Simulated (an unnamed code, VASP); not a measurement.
# TaS2 (2H-TaS2, 1 layer): VASP beside the unnamed code

Wanted: the spread between two codes on one cell, functional and k mesh. The structure shown is the start of the unnamed-code relaxation below; VASP solves that cell, so the two are compared at the walk's first step.

Method: plane waves, with VASP 6.6.1 beside it; PBE, in the unnamed code.

### 1. The starting structure

The cell holds 3 atoms: 2 S and 1 Ta. Its edges and angles: a = 3.340 Å, b = 3.340 Å, c = 20.488 Å, α = 90.0°, β = 90.0°, γ = 120.0°. Vacuum lies along c.

### 2. The unnamed code: relaxation, PBE

The unnamed code runs on its default PAW (the set named soft_2) files.

The two programs are compared at the cell with which this relaxation starts, whose forces are those of its first step.

input.yaml

```yaml
crystal:
  lattice:
    - [3.34, 0.0, 0.0]
    - [-1.67, 2.8925248486, 0.0]
    - [0.0, 0.0, 20.4879602444]
  atoms:
    - { symbol: S, position: [0.3333333333, 0.6666666667, 0.4148778062] }
    - { symbol: Ta, position: [0.0, 0.0, 0.5] }
    - { symbol: S, position: [0.3333333333, 0.6666666667, 0.5851221938] }
kpoints:
  mp_grid: { grid: [12, 12, 1] }
hamiltonian:
  xc: pbe
scf:
  occupations: { method: fermi_dirac, width: 0.05 }
  convergence: { dr2_threshold: 1.0e-08 }
efield:
  axis: 3
  dipole_correction: true
  ramp_position: 0.97
  ramp_width: 0.04
relax:
  f_tol: 0.01
  cell: { fix: [c, alpha, beta] }
output:
  write_potential: true
  write_density: true
  volumetric_format: npy
```

Command:

```sh
$ dft run input.yaml --threads 4 --pin off --max-ram 8192MiB --backend cpu --events-out ev --progress --plain --runs-dir out
```

Numbers of over 12 decimals in the logs are rounded to 6 here.

What it wrote:

```text
Warning: relax.cell: scf.convergence.dr2_threshold = 1e-8 eV is looser than the 3e-10 eV advised for a relaxation that steers and ends on the stress (1e-10 eV for each atom of the cell: 3). What an SCF threshold leaves in a stress goes as its square root, and in the free energy as the threshold itself, and one threshold admits the most on a small cell: [figures from the program's tests cut] Set scf.convergence.dr2_threshold to 3e-10 eV or tighter. The threshold is an SCF's pass mark: one that does not reach it within its budget of iterations ends unconverged, or closes short of it on a stop that the run arms, and scf.convergence.dr2_threshold's page says what that costs each kind of run
Engine: dft, x86_64-unknown-linux-gnu
Pseudopotentials: kind: paw
Pseudopotential: S, paw, valence charge 6, recommended cutoff 420 eV (normal), S.paw
Pseudopotential: Ta, paw, valence charge 13, recommended cutoff 420 eV (normal), Ta.paw
Functional definition: PBE
  parameter kappa = 0.804
  parameter beta = 0.066725
  exchange = pbe_x(kappa = kappa, mu = beta*pi^2/3)
  correlation = pbe_c(beta = beta)
Crystal: 3 atoms, lattice volume = 197.935 Å³
Basis set: ecut = 420 eV, 3885 PW (Γ), exchange–correlation on 48×48×288 points (8 copies of the dense FFT grid, shifted against one another)
Bands: 17, of which v1, the nominal top of the filled ones, is band 13 counted from 1 (12 counted from 0)
Symmetry: 6 space group operations
k-points: 19 of 144 (time reversal used)
Non-local potential: S, projectors of the file, l = 0: 2, l = 1: 2, l = 2: 2
Non-local potential: Ta, projectors of the file, l = 0: 3, l = 1: 2, l = 2: 2, l = 3: 1
PAW form: soft (Blöchl's): semilocal exchange-correlation on the pseudo side does not see the compensation charge
PAW one-centre angular grid: S, 110 points (default); XC on 64 Gauss nodes
PAW one-centre angular grid: Ta, 590 points (default); XC on 64 Gauss nodes
Initial density: superposition of atomic densities (neutral atoms: chi_scale 0, normalization atom), corrected by the library's trained network
Initial wavefunctions: pseudopotential atomic-orbital guess
Functional: x = pbe(κ = 0.804, μ = 0.219515), c = pbe(β = 0.066725)
SCF iter   1: F=—  HF=-11739.062645 eV  |F-HF|=—  |Δ(HF+E_count)|=         —  Δρ=2.47e-3  dr2=3.20e-2  ethr=1.77e-3  p=0.000 e·Å  D=1.05e-4 V/Å  ΔV_dip=-0.00 eV  dr2_dipole=9.24e-8  V_vac-E_F(+/−)=5.64/5.64 eV  ⟨swp⟩=8.9  Hψ=2080  notcnv=0
efield: sawtooth ramp at fractional position 0.9700 (set: `efield.ramp_position`, or a place that a band, a saddle search or an elastic batch's reference lends), width 0.0400; the density the first Hamiltonian is built on has a dipole p = 0.000 e·Å; the dipole correction subtracts the counter field D = 1.05e-4 V/Å, which shifts the + side's vacuum level by -0.00 eV against the − side's; the planar-averaged density in the ramp window peaks in size at 2.3e-5 e/Å³
preconditioner: auto → LDOS  [metal: Δε(μ)=0.075 eV  Ē_g=7.992 eV  σ=0.050 eV  W_gap=0.36  n_scr=12 (ndim 8)  ℏωp=10.9 eV  f_vac=0.656  D(μ)=2.67/eV (n_scr^D=10)  β→1.0]
SCF iter   2: F=—  HF=-11739.069008 eV  |F-HF|=—  |Δ(HF+E_count)|=   6.36e-3  Δρ=9.15e-4  dr2=1.41e-3  ethr=1.28e-4  p=-0.000 e·Å  D=-5.07e-5 V/Å  ΔV_dip=0.00 eV  dr2_dipole=1.32e-8  V_vac-E_F(+/−)=5.88/5.88 eV  ⟨swp⟩=2.2  Hψ=665  notcnv=0
SCF iter   3: F=—  HF=-11739.069197 eV  |F-HF|=—  |Δ(HF+E_count)|=   1.89e-4  Δρ=4.23e-4  dr2=1.14e-3  ethr=5.65e-6  p=0.000 e·Å  D=2.18e-6 V/Å  ΔV_dip=-0.00 eV  dr2_dipole=1.07e-10  V_vac-E_F(+/−)=5.85/5.85 eV  ⟨swp⟩=2.3  Hψ=520  notcnv=0
SCF iter   4: F=—  HF=-11739.069145 eV  |F-HF|=—  |Δ(HF+E_count)|=   5.15e-5  Δρ=1.36e-4  dr2=4.11e-5  ethr=4.56e-6  p=-0.000 e·Å  D=-6.24e-6 V/Å  ΔV_dip=0.00 eV  dr2_dipole=2.02e-9  V_vac-E_F(+/−)=5.87/5.87 eV  ⟨swp⟩=2.0  Hψ=434  notcnv=0
SCF iter   5: F=—  HF=-11739.069107 eV  |F-HF|=—  |Δ(HF+E_count)|=   3.83e-5  Δρ=4.87e-5  dr2=5.34e-6  ethr=1.64e-7  p=0.000 e·Å  D=2.21e-6 V/Å  ΔV_dip=-0.00 eV  dr2_dipole=3.49e-11  V_vac-E_F(+/−)=5.87/5.87 eV  ⟨swp⟩=2.4  Hψ=549  notcnv=0
SCF iter   6: F=—  HF=-11739.069095 eV  |F-HF|=—  |Δ(HF+E_count)|=   1.17e-5  Δρ=1.05e-5  dr2=1.25e-7  ethr=2.13e-8  p=0.000 e·Å  D=1.00e-6 V/Å  ΔV_dip=-0.00 eV  dr2_dipole=3.66e-12  V_vac-E_F(+/−)=5.87/5.87 eV  ⟨swp⟩=2.0  Hψ=479  notcnv=0
SCF iter   7: F=—  HF=-11739.069096 eV  |F-HF|=—  |Δ(HF+E_count)|=   6.47e-7  Δρ=2.89e-6  dr2=1.10e-8  ethr=4.99e-10  p=0.000 e·Å  D=1.40e-6 V/Å  ΔV_dip=-0.00 eV  dr2_dipole=4.63e-13  V_vac-E_F(+/−)=5.87/5.87 eV  ⟨swp⟩=2.6  Hψ=621  notcnv=0
[...]
SCF iter   3: F=—  HF=-11739.566325 eV  |F-HF|=—  |Δ(HF+E_count)|=   5.12e-5  Δρ=3.04e-5  dr2=4.50e-6  ethr=1.60e-7  p=0.000 e·Å  D=1.75e-6 V/Å  ΔV_dip=-0.00 eV  dr2_dipole=1.55e-12  V_vac-E_F(+/−)=5.93/5.93 eV  ⟨swp⟩=2.0  Hψ=455  notcnv=0
SCF iter   4: F=—  HF=-11739.566315 eV  |F-HF|=—  |Δ(HF+E_count)|=   1.06e-5  Δρ=1.05e-5  dr2=4.89e-7  ethr=1.80e-8  p=0.000 e·Å  D=1.42e-6 V/Å  ΔV_dip=-0.00 eV  dr2_dipole=2.09e-12  V_vac-E_F(+/−)=5.93/5.93 eV  ⟨swp⟩=2.0  Hψ=444  notcnv=0
SCF iter   5: F=-11739.566315 eV  HF=-11739.566315 eV  |F-HF|=3.40e-8  |Δ(HF+E_count)|=   2.26e-7  Δρ=2.01e-6  dr2=6.21e-9  ethr=4.00e-11  p=0.000 e·Å  D=1.08e-6 V/Å  ΔV_dip=-0.00 eV  dr2_dipole=8.24e-16  V_vac-E_F(+/−)=5.93/5.93 eV  ⟨swp⟩=9.2  Hψ=2546  notcnv=0
SCF 4 converged in 5 iterations: F = -11739.566315 eV  dr2 = 6.21e-9
relax step   4: F+E_penalty+E_count = -11739.56631488 eV  Δ(F+E_penalty+E_count) = -3.243e-4 eV  max|allowed force component| = 2.003e-3 eV/Å  Δτ_max = 0.0029 Å  P = -0.002 GPa  Ω = 198.031 Å³  energy of the carried Pulay correction = -3.853e-6 eV  fix = [c, alpha, beta]  reactions: c -0.006 GPa  (5 SCF iters, accepted)
Initial wavefunctions: pseudopotential atomic-orbital guess (no wavefunctions were taken with the density)
iter 1 solved again at ethr=3.84e-7 eV; its pass at ethr=3.10e-3 eV (dr2=9.60e-5 eV) is discarded
SCF iter   1: F=—  HF=-11739.566209 eV  |F-HF|=—  |Δ(HF+E_count)|=         —  Δρ=1.04e-5  dr2=1.12e-8  ethr=3.84e-7  p=0.000 e·Å  D=1.08e-6 V/Å  ΔV_dip=-0.00 eV  dr2_dipole=8.81e-13  V_vac-E_F(+/−)=5.93/5.93 eV  ⟨swp⟩=4.1  Hψ=3361  notcnv=0
efield: sawtooth ramp at fractional position 0.9700 (set: `efield.ramp_position`, or a place that a band, a saddle search or an elastic batch's reference lends), width 0.0400; the density the first Hamiltonian is built on has a dipole p = 0.000 e·Å; the dipole correction subtracts the counter field D = 1.08e-6 V/Å, which shifts the + side's vacuum level by -0.00 eV against the − side's; the planar-averaged density in the ramp window peaks in size at 2.7e-6 e/Å³
eigensolver tolerance schedule: the retry pair's looser diagonalisation over-reported the residual by 8572.54 of it (diagonalisation noise at an unbounded share of the residual, at the tolerance the schedule requests for it); recorded, not acted on — ethr = c·dr2/N_el stays at c = 1.0e-1
preconditioner: auto → LDOS  [metal: Δε(μ)=0.076 eV  Ē_g=8.631 eV  σ=0.050 eV  W_gap=0.36  n_scr=12 (ndim 8)  ℏωp=10.9 eV  f_vac=0.671  D(μ)=2.35/eV (n_scr^D=8)  β→1.0]
SCF iter   2: F=—  HF=-11739.566318 eV  |F-HF|=—  |Δ(HF+E_count)|=   1.09e-4  Δρ=1.34e-6  dr2=4.47e-9  ethr=4.00e-11  p=0.000 e·Å  D=1.46e-6 V/Å  ΔV_dip=-0.00 eV  dr2_dipole=2.56e-12  V_vac-E_F(+/−)=5.93/5.93 eV  ⟨swp⟩=10.1  Hψ=3068  notcnv=0
SCF iter   3: F=-11739.566318 eV  HF=-11739.566318 eV  |F-HF|=2.96e-7  |Δ(HF+E_count)|=   2.90e-7  Δρ=5.38e-7  dr2=7.08e-10  ethr=1.79e-11  p=0.000 e·Å  D=1.01e-6 V/Å  ΔV_dip=-0.00 eV  dr2_dipole=8.17e-14  V_vac-E_F(+/−)=5.93/5.93 eV  ⟨swp⟩=6.9  Hψ=2123  notcnv=0
SCF 5 converged in 3 iterations: F = -11739.566318 eV  dr2 = 7.08e-10
relax step   5: F+E_penalty+E_count = -11739.56631821 eV  Δ(F+E_penalty+E_count) = -3.332e-6 eV  max|allowed force component| = 1.988e-3 eV/Å  Δτ_max = 0.0000 Å  P = -0.001 GPa  Ω = 198.031 Å³  fix = [c, alpha, beta]  reactions: c -0.005 GPa  stress off target by 1.22e-3 GPa on what of the cell is left free  SCF on the basis re-selected at this cell (its energy is not comparable with the rows above)  (3 SCF iters)
basis re-selected at this cell: Δ(F+E_penalty+E_count) = -3.332e-6 eV, ΔP = +0.001 GPa vs the last step (what re-selecting the basis moved, of the pressure what is left beyond the Pulay correction that the steps carried, after the strain that the cell walked since its last selection, with what the two solves' SCF thresholds leave and, on support functions, any second-order correction that the steps lacked; it is no m [...]
WARN: The input density's exchange-correlation potential varies sharply where the density is thin. Do not read a vacuum level from v_tot or v_xc, or from such a field of the output density. On a cell that repeats whose density bears no net charge and no dipole along the vacuum's axis use v_es (v_loc + v_h of the components); under efield.dipole_correction with no amplitude use v_es + v_field, which holds any external [...]
SCF converged after 3 iterations
Free energy (F): -11739.566318 eV
Harris-Foulkes:  -11739.566318 eV  (|F-HF|=2.96e-7)
Internal energy: -11739.546905 eV  (E = F + TS)
E sigma→0 (E₀):  -11739.556612 eV
Entropy (-TS):   -0.019413 eV (-6.471 meV/atom)
Fermi energy:    -1.363941 eV
Dipole field:    D = 0.000001 V/Å  (p = 0.000002 e·Å, saw-weighted, corrected)
Work function:   Φ+ = 5.9272 eV   Φ− = 5.9272 eV
Levels:          The Fermi level and band energies are counted from a zero that moves with the ramp; work functions are not
--- Per-component energies (eV) ---
  E_band       = -464.600431
  E_kinetic    = 579.231733
  E_local      = -13621.594077  (includes V_loc(G=0)·N_el)
  E_nonlocal   = 70.958141
  E_hartree    = 6504.371552
  E_xc         = -412.786927
  E_vxc        = -379.020829  (∫ρ·V_xc dr)
  E_paw        = -9597.137982  (= ΣΔE_a)
  E_vpaw       = -122.917232  (= ΣTr[D̂ρ^β])
  E_aug_tail   = 0.000156  (compensation charges beyond the density's cutoff)
  E_efield     = 0.000000  (sawtooth field / dipole correction)
  E_vefield    = -0.000007  (∫n·V_field dr)
  E_ewald      = 4737.410498
  E_smearing   = -0.019413  (= −TS)
  E_closure    = -0.000000  (closes the sum)
  Σ components = -11739.566318   (vs F -11739.566318, Δ=0.00e0)
--- Forces (eV/Å), atoms counted from 1 ---
  atom   1  S      0.00000000    -0.00000000     0.00198573
  atom   2  Ta    -0.00000000    -0.00000000     0.00000180
  atom   3  S      0.00000000    -0.00000000    -0.00198774
  max |Σ_I F_I| component: 2.11e-7 eV/Å
--- Stress (GPa, compression-positive) ---
        0.001224       0.000000      -0.000000
        0.000000       0.001224       0.000000
       -0.000000       0.000000      -0.005098
  P = ⅓ Tr σ = -0.0009 GPa (-0.009 kbar)
--- Band table (eV; the first three rows and the last of 19) ---
  k-point 0: bands = [... 9 lower, -2.8912, -2.6837, -2.6837, -0.3344, 1.8642, 1.8642, 1.9599, 1.9599]
  k-point 1: bands = [... 9 lower, -3.3088, -2.8392, -2.4652, -0.4362, 1.7973, 1.8111, 1.8973, 2.0712]
  k-point 2: bands = [... 9 lower, -3.4855, -3.2064, -2.4446, -0.7991, 1.6290, 1.7756, 1.8869, 2.5646]
  k-point 18: bands = [... 9 lower, -4.8265, -4.0794, -3.1183, -0.6894, 0.9680, 2.8775, 3.3316, 4.4227]
--- Relaxed structure (4 steps of the walk, 4 accepted, 1 SCFs on fresh bases) ---
  F+E_penalty+E_count = -11739.56631821 eV   max|allowed force component| = 1.988e-3 eV/Å   (the final SCF, on the basis selected at the relaxed cell)
  cell:  # Å, volume = 198.0308 Å³
    - [3.340810, 0.0, 0]
    - [-1.670405, 2.893226, 0]
    - [0, 0, 20.4879602444]
  atoms:
    - { symbol: S, position: [0.333333, 0.666667, 0.423702] }
    - { symbol: Ta, position: [0, -2.878356051741208e-17, 0.500000] }
    - { symbol: S, position: [0.333333, 0.666667, 0.576298] }
```

Run time: 12 s. Hardware: 4 threads of Intel Xeon Platinum 8259CL at 2.50GHz (Skylake/Cascade Lake), shared host; peak memory 0.54 GiB.

In the SCF lines HF is the Harris–Foulkes energy and dr2 the Hartree energy of the density residual, in eV; the loop may stop once dr2 is under the threshold and the program's other checks hold. Hψ counts applications of the Hamiltonian.

(Continued in part 2 of 2.)

[Lines on the potential files, build, host, timing and source positions are cut from VASP's logs without a mark.]

[Logs are printed without paths, hosts, clocks, repeated set-up lines and the standing remarks that a program may print on its own settings, such as how far it seeks lower states.]

[Hosts, paths, dates, database ids (printed as entryN), source tags and the programs' standing remarks are cut or masked in the printed files.]

[VASP runs that did not converge can be left out without a line of their own.]
